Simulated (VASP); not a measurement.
## LuP in VASP 6.6.1, single-point calculation

INCAR

```
NSW = 0
NBANDS = 14
NELM = 65
LASPH = .TRUE.
EDIFF = 1E-7
LCHARG = .FALSE.
IBRION = -1
SIGMA = 0.05
GGA = PE
ISMEAR = 2
ENCUT = 520
LWAVE = .FALSE.
PREC = Accurate
ISIF = 2
LREAL = .FALSE.
```

KPOINTS

```
KPOINTS created by Atomic Simulation Environment
0
Gamma
8 8 8
0 0 0
```

POSCAR

```
Lu P
 1.0000000000000000
     0.0000000000000000    3.0687482069000001    3.0687482069000001
     2.9153107966000000    0.0000000000000000    3.0687482069000001
     2.9153107966000000    3.0687482069000001    0.0000000000000000
 Lu  P
   1   1
Cartesian
  0.0000000000000000  0.0000000000000000  0.0000000000000000
  1.4576553983000000  1.5343741034499998  1.5343741034499998
```

The recommended PBE PAW datasets give the neutral cell 14 valence electrons.

Command

```
mpirun -np 1 vasp_std
```

OSZICAR

```
N       E                     dE             d eps       ncg     rms          rms(c)
DAV:   1     0.426012723946E+02    0.42601E+02   -0.63047E+03  2472   0.986E+02
DAV:   2    -0.105370805931E+02   -0.53138E+02   -0.49305E+02  2810   0.388E+02
DAV:   3    -0.128039569081E+02   -0.22669E+01   -0.22571E+01  2588   0.527E+01
DAV:   4    -0.128250594395E+02   -0.21103E-01   -0.21084E-01  2394   0.361E+00
DAV:   5    -0.128254181847E+02   -0.35875E-03   -0.35867E-03  2312   0.459E-01    0.224E+01
DAV:   6    -0.119427445415E+02    0.88267E+00   -0.15642E+00  2808   0.123E+01    0.145E+01
DAV:   7    -0.119209203865E+02    0.21824E-01   -0.50146E-01  2830   0.719E+00    0.441E+00
DAV:   8    -0.119132863379E+02    0.76340E-02   -0.68814E-02  2934   0.301E+00    0.226E-01
DAV:   9    -0.119131594081E+02    0.12693E-03   -0.35147E-03  2788   0.571E-01    0.131E-01
DAV:  10    -0.119134269211E+02   -0.26751E-03   -0.56812E-04  2736   0.169E-01    0.119E-01
DAV:  11    -0.119134551242E+02   -0.28203E-04   -0.15607E-04  2646   0.149E-01    0.225E-02
DAV:  12    -0.119134586222E+02   -0.34979E-05   -0.11880E-05  2700   0.240E-02    0.125E-02
DAV:  13    -0.119134590968E+02   -0.47462E-06   -0.44629E-07  2580   0.676E-03    0.166E-03
DAV:  14    -0.119134590205E+02    0.76308E-07   -0.54668E-08  1546   0.451E-03
   1 F= -.11913459E+02 E0= -.11913459E+02  d E =0.931177E-06
```

From OUTCAR

```
k-points           NKPTS =     59   k-points in BZ     NKDIM =     59   number of bands    NBANDS=     14

   NELECT =      14.0000    total number of electrons

   dimension x,y,z NGX =    32 NGY =   32 NGZ =   32
   dimension x,y,z NGXF=    64 NGYF=   64 NGZF=   64

  energy-cutoff  :      520.00
  volume of cell :       54.91
      direct lattice vectors                 reciprocal lattice vectors
     0.000000000  3.068748207  3.068748207    -0.171508300  0.162932885  0.162932885
     2.915310797  0.000000000  3.068748207     0.171508300 -0.162932885  0.162932885
     2.915310797  3.068748207  0.000000000     0.171508300  0.162932885 -0.162932885

 k-points in reciprocal lattice and weights: KPOINTS created by Atomic Simulation Env
   0.00000000  0.00000000  0.00000000       0.002
   0.12500000  0.00000000  0.00000000       0.016
   0.25000000  0.00000000  0.00000000       0.016
   0.37500000  0.00000000  0.00000000       0.016
   0.50000000  0.00000000  0.00000000       0.008
   0.12500000  0.12500000  0.00000000       0.008
   0.25000000  0.12500000  0.00000000       0.031
   0.37500000  0.12500000  0.00000000       0.031
   ...

 E-fermi :   1.7520

 k-point     1 :       0.0000    0.0000    0.0000
  band No.  band energies     occupation
      1     -23.8693      2.00000
      2     -23.8465      2.00000
      3     -23.8465      2.00000
      4      -7.4608      2.00000
      5       0.7866      2.00000
      6       0.7866      2.00000
      7       0.8635      2.00000
      8       4.8202      0.00000
      9       5.3250      0.00000
     10       5.7782      0.00000
     11       9.2345      0.00000
     12       9.2345      0.00000
     13       9.5963      0.00000
     14      11.2678      0.00000

 k-point     2 :       0.1250    0.0000    0.0000
  band No.  band energies     occupation
      1     -23.8754      2.00000
      2     -23.8529      2.00000
      3     -23.8484      2.00000
      4      -7.3352      2.00000
      5       0.4682      2.00000
      6       0.8362      2.00000
      7       0.9091      2.00000
      8       5.2321      0.00000
      9       5.3617      0.00000
     10       5.6989      0.00000
     11       8.9179      0.00000
     12       9.5725      0.00000
     13       9.6818      0.00000
     14      10.4322      0.00000

 k-point     3 :       0.2500    0.0000    0.0000
  band No.  band energies     occupation
      1     -23.8971      2.00000
      2     -23.8612      2.00000
      3     -23.8532      2.00000
      4      -7.0175      2.00000
      5      -0.1041      2.00000
      6       0.9362      2.00000
      7       1.0618      2.00000
      8       5.2211      0.00000
      9       5.4283      0.00000
     10       6.4384      0.00000
     11       7.8747      0.00000
     12       9.2972      0.00000
     13       9.3821      0.00000
     14       9.6482      0.00000

 k-point     4 :       0.3750    0.0000    0.0000
  band No.  band energies     occupation
      1     -23.9223      2.00000
      2     -23.8657      2.00000
      3     -23.8579      2.00000
      4      -6.6767      2.00000
      5      -0.4856      2.00000
      6       1.0026      2.00000
      7       1.1886      2.00000
      8       5.5822      0.00000
      9       5.6237      0.00000
     10       5.9147      0.00000
     11       7.3659      0.00000
     12       8.2710      0.00000
     13       8.3266      0.00000
     14      10.6479      0.00000

 ...

  Total        1.3992129      1.4367943      1.4367943      0.0000000      0.0000000     -0.0000000
  in kB       40.8278972     41.9244923     41.9244923      0.0000000      0.0000000     -0.0000000
  external PRESSURE =      41.5589606 kB  Pullay stress =       0.0000000 kB

 POSITION                                       TOTAL-FORCE (eV/Angst)
 -----------------------------------------------------------------------------------
      0.00000      0.00000      0.00000         0.000000      0.000000      0.000000
      1.45766      1.53437      1.53437         0.000000     -0.000000     -0.000000
 -----------------------------------------------------------------------------------
    total drift:                                0.000000     -0.000000     -0.000000

  FREE ENERGIE OF THE ION-ELECTRON SYSTEM (eV)
  ---------------------------------------------------
  free  energy   TOTEN  =       -11.9134590205 eV

  energy  without entropy=      -11.9134599516  energy(sigma->0) =      -11.91345925
```

It converged. Results: gap between bands v and c on the k mesh 1.48 eV; least direct gap on the k mesh 1.48 eV; pressure 4.2 GPa. Band v is the last that the valence electrons fill when counted band by band, and c is the next.

On sound settings PBE gives a gap of 1.48 eV on its mesh and a pressure of 4.2 GPa for the intended cell.

The run took about 73 s on one core of a shared host (Intel Xeon Platinum 8488C) and held 0.19 GiB at most.
